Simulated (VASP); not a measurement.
All values below come from PBE GGA, VASP's PBE PAW potentials (set 64) (plane waves; VASP).

VASP ran on this input.

POSCAR:
```
SbAs
1
    0.0000000000     2.8116880000     2.8116880000
    2.8116880000     0.0000000000     2.8116880000
    2.8116880000     2.8116880000     0.0000000000
As Sb
1 1
Direct
  0.0000000000   0.0000000000   0.0000000000
  0.5000000000   0.5000000000   0.5000000000
```

### INCAR
```
SYSTEM = SbAs
PREC = Accurate
ENCUT = 400
EDIFF = 1E-6
NELM = 100
ALGO = Normal
LREAL = .FALSE.
LASPH = .TRUE.
ISMEAR = -4
GGA = PE
LMAXMIX = 4
LWAVE = .FALSE.
LCHARG = .FALSE.
ISIF = 2
```

File KPOINTS:
```
Automatic mesh
0
Gamma
7 7 7
0 0 0
```

POTCAR, in this order: As Sb (PBE.64 set). Program: vasp_std.

The resulting files:

OSZICAR:
```
       N       E                     dE             d eps       ncg     rms          rms(c)
DAV:   1     0.248158763049E+02    0.24816E+02   -0.35525E+03   360   0.750E+02
DAV:   2    -0.758911580272E+01   -0.32405E+02   -0.31747E+02   560   0.113E+02
DAV:   3    -0.861864879587E+01   -0.10295E+01   -0.10254E+01   423   0.222E+01
DAV:   4    -0.862491123386E+01   -0.62624E-02   -0.62618E-02   464   0.202E+00
DAV:   5    -0.862494534339E+01   -0.34110E-04   -0.34110E-04   431   0.151E-01    0.362E+00
DAV:   6    -0.854822361133E+01    0.76722E-01   -0.27160E-01   380   0.230E+00    0.220E+00
DAV:   7    -0.854758880051E+01    0.63481E-03   -0.49216E-02   410   0.122E+00    0.758E-01
DAV:   8    -0.854768459222E+01   -0.95792E-04   -0.49376E-03   397   0.408E-01    0.144E-01
DAV:   9    -0.854774387815E+01   -0.59286E-04   -0.72099E-04   395   0.179E-01    0.613E-02
DAV:  10    -0.854774205526E+01    0.18229E-05   -0.31124E-05   380   0.472E-02    0.378E-02
DAV:  11    -0.854773914596E+01    0.29093E-05   -0.33464E-05   368   0.304E-02    0.563E-03
DAV:  12    -0.854773848785E+01    0.65811E-06   -0.25599E-06   274   0.120E-02
   1 F= -.85477385E+01 E0= -.85477385E+01  d E =0.000000E+00
```

**OUTCAR**
```
------------------------ aborting loop because EDIFF is reached ----------------------------------------
  FORCE on cell =-STRESS in cart. coord.  units (eV):
  Direction    XX          YY          ZZ          XY          YZ          ZX
  --------------------------------------------------------------------------------------
  Total        3.1433491      3.1433491      3.1433491      0.0000000      0.0000000     -0.0000000
  in kB      113.2848449    113.2848449    113.2848449      0.0000000      0.0000000     -0.0000000
  external PRESSURE =     113.2848449 kB  Pullay stress =       0.0000000 kB
  volume of cell :       44.46
      direct lattice vectors                 reciprocal lattice vectors
     0.000000000  2.811688000  2.811688000    -0.177829119  0.177829119  0.177829119
     2.811688000  0.000000000  2.811688000     0.177829119 -0.177829119  0.177829119
     2.811688000  2.811688000  0.000000000     0.177829119  0.177829119 -0.177829119
 POSITION                                       TOTAL-FORCE (eV/Angst)
 -----------------------------------------------------------------------------------
      0.00000      0.00000      0.00000        -0.000000      0.000000      0.000000
      2.81169      2.81169      2.81169         0.000000     -0.000000     -0.000000
 -----------------------------------------------------------------------------------
    total drift:                                0.000000      0.000000      0.000000
  FREE ENERGIE OF THE ION-ELECTRON SYSTEM (eV)
  ---------------------------------------------------
  free  energy   TOTEN  =        -8.5477384878 eV

  energy  without entropy=       -8.5477384878  energy(sigma->0) =       -8.54773849
```
(Selected blocks of OUTCAR.)

The structure was generated: SbAs was put into the rocksalt type (Fm-3m), which need not be its known phase. The cell was not relaxed at this level. The run is one of a series of settings (ISMEAR = -4, SIGMA removed against the base run), some of them coarse on purpose.
